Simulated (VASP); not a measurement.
# NaCaPb (P1) in VASP: further runs, part 2 of 2

VASP 6.6.1.

### Step 3. Single point, PBEsol

INCAR reads:

```
SYSTEM = NaCaPb
PREC = Accurate ; ENCUT = 400
EDIFF = 1E-6 ; ISMEAR = 0
SIGMA = 0.1 ; LREAL = .FALSE.
LASPH = .TRUE. ; NELM = 120
ALGO = Normal ; ISIF = 2
LWAVE = .FALSE. ; LCHARG = .FALSE.
GGA = PS ; NBANDS = 74
GGA_COMPAT = .FALSE.
```

KPOINTS reads:

```
regular mesh
0
G
  2 3 2
  0 0 0
```

POSCAR reads:

```
NaCaPb
1.0
    8.1104890000      0.0000000000      0.0000000000
    0.0000000000      4.9459780000      0.0000000000
    0.0000000000      0.0000000000      9.2838360000
Pb Na Ca
4 4 4
Direct
    0.2646581482      0.2526511440      0.3875741665
    0.2365142225      0.7505193108      0.8896311826
    0.7620284054      0.2470601365      0.1116710808
    0.7359975459      0.7499157902      0.6099530410
    0.0266724978      0.2498753533      0.6863851322
    0.4826668281      0.7585818214      0.1800498199
    0.5242306598      0.2353107919      0.8255709170
    0.9786730492      0.7499940356      0.3252203076
    0.1524137447      0.2511311211      0.0715994983
    0.3433937214      0.7463290375      0.5679938767
    0.6497181613      0.2490506428      0.4271729919
    0.8515963711      0.7563112897      0.9294038585
```

Potentials or basis: VASP PAW PBE potentials, release 64 (Pb_d, Na_pv, Ca_sv).

Started as:

```bash
$ cat potpaw_PBE.64/Pb_d/POTCAR potpaw_PBE.64/Na_pv/POTCAR potpaw_PBE.64/Ca_sv/POTCAR > POTCAR
$ mpirun -np 1 vasp_std > vasp.out
```

Wall time 9.9 min (1 thread of Intel Xeon 8259CL, shared host); peak memory 0.39 GiB.

It converged, with:

| Quantity | Value |
| --- | --- |
| Free energy | -32.5063 eV |
| Pressure | 1.7 GPa |
| Largest force | 0.452 eV/Å |
| Band gap on the k mesh | zero (bands 62 and 63 overlap by 0.16 eV) |

Forces in eV/Å, atoms in the order of the input:
```
Pb  -0.364 -0.100 -0.200
Pb   0.372  0.000 -0.257
Pb  -0.236  0.143  0.164
Pb   0.290 -0.028  0.295
Na  -0.006  0.010 -0.097
Na  -0.076 -0.055 -0.033
Na  -0.007  0.080 -0.060
Na  -0.024  0.000 -0.047
Ca   0.154  0.014  0.241
Ca  -0.076  0.104  0.358
Ca   0.197  0.027 -0.129
Ca  -0.224 -0.195 -0.234
```

Stress tensor (GPa, compression positive):
```
0.11 0.01 0.02
0.01 1.43 0.19
0.02 0.19 3.48
```

Levels at points of the mesh, in eV from the Fermi level:
| k point | band 59 | band 60 | band 61 | band 62 | band 63 | band 64 | band 65 | band 66 |
| --- | --- | --- | --- | --- | --- | --- | --- | --- |
| (0.00, 0.00, 0.00) | -0.14 | -0.08 | -0.04 | 0.08 | 0.30 | 0.36 | 1.09 | 1.62 |
| (0.50, 0.00, 0.00) | -0.08 | -0.06 | 0.00 | 0.02 | 0.17 | 0.17 | 1.54 | 1.56 |
| (0.00, 0.00, 0.50) | -0.09 | -0.08 | 0.04 | 0.05 | 0.22 | 0.24 | 1.97 | 2.01 |
| (0.50, 0.00, 0.50) | -0.11 | -0.11 | -0.06 | -0.05 | 0.15 | 0.16 | 1.83 | 1.87 |

Caveat: the k points lie up to 0.42 Å⁻¹ apart; the PAW data sets were made with another functional, which shifts forces and pressure a little; spin-orbit coupling is left out, which moves the levels of the heavy elements.

### Step 4. Single point, PBEsol

INCAR reads:

```
  PREC = Accurate
  ENCUT = 400
  EDIFF = 1E-6
  ISMEAR = 0
  SIGMA = 0.1
  LREAL = False
  LASPH = True
  NELM = 120
  ALGO = Normal
  ISIF = 2
  LWAVE = False
  LCHARG = True
  GGA = PS
  LELF = True
  LVHAR = True
  NBANDS = 74
  GGA_COMPAT = False
```

KPOINTS reads:

```
Automatic mesh
0
Gamma
  2 3 2
```

POSCAR reads:

```
NaCaPb
1.0
    8.1104890000      0.0000000000      0.0000000000
    0.0000000000      4.9459780000      0.0000000000
    0.0000000000      0.0000000000      9.2838360000
Pb Na Ca
4 4 4
Direct
    0.2655796710      0.2538591963      0.3868524821
    0.2361844027      0.7507791179      0.8899026221
    0.7617273139      0.2457592816      0.1119920688
    0.7353510991      0.7498411841      0.6094976258
    0.0291093422      0.2499226644      0.6889502357
    0.4843730138      0.7622917045      0.1798003541
    0.5254393416      0.2288099543      0.8281041371
    0.9787054763      0.7499887788      0.3276520611
    0.1547544174      0.2517833682      0.0737242666
    0.3392469924      0.7451195699      0.5686920794
    0.6508693865      0.2487398852      0.4247949878
    0.8510015857      0.7582783425      0.9278047350
```

Potentials or basis: VASP PAW PBE potentials, release 64 (Pb_d, Na_pv, Ca_sv).

Started as:

```bash
$ cat potpaw_PBE.64/Pb_d/POTCAR potpaw_PBE.64/Na_pv/POTCAR potpaw_PBE.64/Ca_sv/POTCAR > POTCAR
$ mpirun -np 1 vasp_std > vasp.out
```

OUTCAR:

```text
PREC = Accurate
   ENCUT = 400
   EDIFF = 1E-6
   ISMEAR = 0
   LREAL = False
   LASPH = True
   NELM = 120
   ISIF = 2
   GGA = PS

 ion  position               nearest neighbor table
   1  0.266  0.254  0.387-  10 3.02   9 3.04  10 3.09  11 3.14   5 3.40   8 3.43   8 3.45
   2  0.236  0.751  0.890-   9 3.07   9 3.08  10 3.10  12 3.14   6 3.36   7 3.38
   3  0.762  0.246  0.112-  11 3.04  12 3.04  12 3.14   9 3.21   7 3.26   6 3.34   6 3.46
   4  0.735  0.750  0.609-  11 3.08  11 3.09  12 3.10  10 3.23   8 3.28
   5  0.029  0.250  0.689-   1 3.40
   6  0.484  0.762  0.180-   3 3.34   2 3.36   3 3.46
   7  0.525  0.229  0.828-   3 3.26   2 3.38
   8  0.979  0.750  0.328-   4 3.28   1 3.43   1 3.45
   9  0.155  0.252  0.074-   1 3.04   2 3.07   2 3.08   3 3.21
  10  0.339  0.745  0.569-   1 3.02   1 3.09   2 3.10   4 3.23
  11  0.651  0.249  0.425-   3 3.04   4 3.08   4 3.09   1 3.14
  12  0.851  0.758  0.928-   3 3.04   4 3.10   3 3.14   2 3.14

  LATTYP: Found a simple orthorhombic cell.
 ALAT       =     4.9459780000
 B/A-ratio  =     1.6398150174
[... 200 lines left out ...]
      6     -20.9429      2.00000
[... 605 lines left out ...]
     73       5.8737      0.00000
     74       5.9114      0.00000

------------------------ aborting loop because EDIFF is reached ----------------------------------------

  FORCE on cell =-STRESS in cart. coord.  units (eV):
  Direction    XX          YY          ZZ          XY          YZ          ZX
  --------------------------------------------------------------------------------------
  -------------------------------------------------------------------------------------
  Total        0.1620577      3.0322975      8.5384570      0.0221764      0.5979627      0.0783960
  in kB        0.6971937     13.0453491     36.7335834      0.0954059      2.5725153      0.3372699
  external PRESSURE =      16.8253754 kB  Pullay stress =       0.0000000 kB

 VOLUME and BASIS-vectors are now :
 -----------------------------------------------------------------------------
  energy-cutoff  :      400.00
  volume of cell :      372.41
      direct lattice vectors                 reciprocal lattice vectors
     8.110489000  0.000000000  0.000000000     0.123297128  0.000000000  0.000000000
     0.000000000  4.945978000  0.000000000     0.000000000  0.202184482  0.000000000
     0.000000000  0.000000000  9.283836000     0.000000000  0.000000000  0.107714096

 POSITION                                       TOTAL-FORCE (eV/Angst)
 -----------------------------------------------------------------------------------
      2.15398      1.25558      3.59148        -0.339413     -0.138872     -0.115600
      1.91557      3.71334      8.26171         0.356259      0.001991     -0.207965
      6.17798      1.21552      1.03972        -0.162947      0.190283      0.077003
      5.96406      3.70870      5.65848         0.248475     -0.036236      0.271720
      0.23609      1.23611      6.39610        -0.025236      0.013560     -0.116245
      3.92850      3.77028      1.66924        -0.095872     -0.082868     -0.027585
      4.26157      1.13169      7.68798        -0.025378      0.112970     -0.101361
      7.93778      3.70943      3.04187        -0.022265      0.000392     -0.084915
      1.25513      1.24531      0.68444         0.094698      0.014991      0.153983
      2.75146      3.68535      5.27964         0.007117      0.143744      0.328149
      5.27887      1.23026      3.94373         0.158798      0.038364     -0.011594
      6.90204      3.75043      8.61359        -0.194238     -0.258320     -0.165589
 -----------------------------------------------------------------------------------
    total drift:                               -0.000833     -0.000486      0.000695

  FREE ENERGIE OF THE ION-ELECTRON SYSTEM (eV)
  ---------------------------------------------------
  free  energy   TOTEN  =       -32.5016141407 eV

  energy  without entropy=      -32.4014989275  energy(sigma->0) =      -32.45155653
```

OSZICAR:

```text
N       E                     dE             d eps       ncg     rms          rms(c)
DAV:   1     0.144035297249E+04    0.14404E+04   -0.53374E+04  1184   0.152E+03
DAV:   2     0.109764527908E+03   -0.13306E+04   -0.13078E+04  1184   0.497E+02
DAV:   3    -0.215800465823E+02   -0.13134E+03   -0.12850E+03  1546   0.189E+02
DAV:   4    -0.323235056427E+02   -0.10743E+02   -0.10633E+02  1624   0.479E+01
DAV:   5    -0.334348143513E+02   -0.11113E+01   -0.11089E+01  2176   0.106E+01    0.714E+00
DAV:   6    -0.327462506837E+02    0.68856E+00   -0.19798E+00  1656   0.692E+00    0.398E+00
DAV:   7    -0.326317087967E+02    0.11454E+00   -0.23530E+00  1520   0.385E+00    0.210E+00
DAV:   8    -0.325067544380E+02    0.12495E+00   -0.63423E-01  1432   0.210E+00    0.653E-01
DAV:   9    -0.325039643750E+02    0.27901E-02   -0.12130E-01  1768   0.152E+00    0.384E-01
DAV:  10    -0.325021470310E+02    0.18173E-02   -0.41961E-02  1656   0.764E-01    0.194E-01
DAV:  11    -0.325016483004E+02    0.49873E-03   -0.12758E-02  1696   0.402E-01    0.122E-01
DAV:  12    -0.325015807179E+02    0.67583E-04   -0.25874E-03  1704   0.212E-01    0.818E-02
DAV:  13    -0.325016148141E+02   -0.34096E-04   -0.67373E-04  1608   0.108E-01    0.260E-02
DAV:  14    -0.325016124079E+02    0.24062E-05   -0.10475E-04  1624   0.555E-02    0.735E-03
DAV:  15    -0.325016134062E+02   -0.99830E-06   -0.14387E-05  1464   0.189E-02    0.425E-03
DAV:  16    -0.325016141407E+02   -0.73444E-06   -0.15558E-06   856   0.653E-03
   1 F= -.32501614E+02 E0= -.32451557E+02  d E =-.100115E+00
```

stdout:

```text
POSCAR found type information on POSCAR PbNaCa
 POSCAR found :  3 types and      12 ions
 scaLAPACK will be used
 -----------------------------------------------------------------------------
|                                                                             |
|                                                                             |
|     You enforced a specific xc type in the INCAR file but a different       |
|     I HOPE YOU KNOW WHAT YOU ARE DOING!                                     |
|                                                                             |
 -----------------------------------------------------------------------------

 LDA part: xc-table for (Slater+PW92), standard interpolation
 POSCAR, INCAR and KPOINTS ok, starting setup
 FFT: planning ... GRIDC
 FFT: planning ... GRID_SOFT
 FFT: planning ... GRID
 WAVECAR not read
 entering main loop
```

Run time: 7.7 min. Hardware: 1 thread of Intel Xeon 8259CL, shared host; peak memory 0.39 GiB.

Results:

```
Free energy            : -32.5016 eV
Pressure               : 1.7 GPa
Largest force          : 0.413 eV/Å
Band gap on the k mesh : zero (bands 62 and 63 overlap by 0.14 eV)
```

Forces in eV/Å, atoms in the order of the input:
```
Pb  -0.339 -0.139 -0.116
Pb   0.356  0.002 -0.208
Pb  -0.163  0.190  0.077
Pb   0.248 -0.036  0.272
Na  -0.025  0.014 -0.116
Na  -0.096 -0.083 -0.028
Na  -0.025  0.113 -0.101
Na  -0.022  0.000 -0.085
Ca   0.095  0.015  0.154
Ca   0.007  0.144  0.328
Ca   0.159  0.038 -0.012
Ca  -0.194 -0.258 -0.166
```

Caveat: the k points lie up to 0.42 Å⁻¹ apart; the PAW data sets were made with another functional, which shifts forces and pressure a little; spin-orbit coupling is left out, which moves the levels of the heavy elements.

### Step 5. Overview

```tsv
cell	gap on the mesh (eV)	pressure (GPa)	largest force (eV/Å)
as given, atomic positions A	none	1.7	0.46
as given, atomic positions B	none	1.7	0.45
as given, atomic positions C	none	1.7	0.41
```

Alike in all rows: task single point; level PBEsol; potentials or basis VASP PAW PBE potentials, release 64 (Pb_d, Na_pv, Ca_sv); no spin polarisation; k mesh 2 × 3 × 2; cutoff (eV) 400; smearing gaussian 0.1 eV.

Caveats: all runs use coarse meshes; the PAW data sets were made with another functional, which shifts forces and pressure a little; spin-orbit coupling is left out, which moves the levels of the heavy elements.

Absolute energies hang on the potentials; compare differences alone.
